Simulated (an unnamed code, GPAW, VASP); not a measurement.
**Code comparison for GeRh (Pnma, 8 atoms in the cell)**

Self-consistent single point.

```xyz
8
Lattice="5.6863 0.0000 0.0000 0.0000 3.3018 0.0000 0.0000 0.0000 6.4730" Properties=species:S:1:pos:R:3 pbc="T T T"
Ge     4.5960     2.4764     2.8250
Ge     1.0903     0.8255     3.6480
Ge     3.9335     0.8255     6.0615
Ge     1.7529     2.4764     0.4115
Rh     5.6604     2.4764     5.1565
Rh     0.0259     0.8255     1.3165
Rh     2.8691     0.8255     1.9200
Rh     2.8172     2.4764     4.5530
```

Shared settings, as the unnamed code writes them: kpoints.mp_grid.grid = 2 3 2; scf.occupations.method = gaussian; scf.occupations.width = 0.1 eV. Potentials and cutoffs stand in the table.

```tsv
code	model	pressure (GPa)	largest force (eV/Å)	cutoff
GPAW	PBEsol, GPAW PAW datasets PBEsol (made by gpaw-setup)	-3.29	0.141	550 eV
unnamed code	PBEsol, PAW files made with PBE	-4.24	0.157	default
VASP	PBEsol, VASP's PBE PAW potentials (set 64)	-5.35	0.151	300 eV
```

Size of the force on each atom (eV/Å): Sizes of forces hide their directions.

```tsv
code	Ge1	Ge2	Ge3	Ge4	Rh5	Rh6	Rh7	Rh8
GPAW	0.099	0.099	0.099	0.099	0.141	0.141	0.141	0.141
unnamed code	0.111	0.111	0.111	0.111	0.157	0.157	0.157	0.157
VASP	0.107	0.107	0.107	0.107	0.151	0.151	0.151	0.151
```

The spread over the programs that give each value: pressure within 2.06 GPa; largest force within 0.016 eV/Å.

The unnamed code's pressure is given at a fixed set of plane waves, as the other plane-wave codes print theirs; with its correction for the finite basis it is -4.16 GPa. In the pressure, VASP (by 1.11) lies more than 1 GPa from the median of the plane-wave programs.

On the base mesh (3 6 3) the same programs gave: GPAW pressure -3.24 GPa; the unnamed code pressure -4.17 GPa; VASP pressure -5.23 GPa. The pressures hardly move, but the 2 3 2 mesh is too coarse for the forces: on 3 6 3, GPAW's largest force is 0.071 eV/Å instead of 0.141, and the forces on the Ge atoms change sign along the third axis. The forces above therefore compare the codes at equal settings and aren't converged values.

VASP's run is marked for a possible Pulay error in its stress at this cutoff; no cutoff test was made.

The starting cell comes from a database of computed structures (which also holds hypothetical and non-ambient phases and stackings), without a prior relaxation at this level. Its lattice was rescaled by a random factor within 2.5 % of one.

Left out of this page: CP2K (on another mesh); Elk and FLEUR (not drawn, or without a comparable value).

Keys are those of the unnamed code.
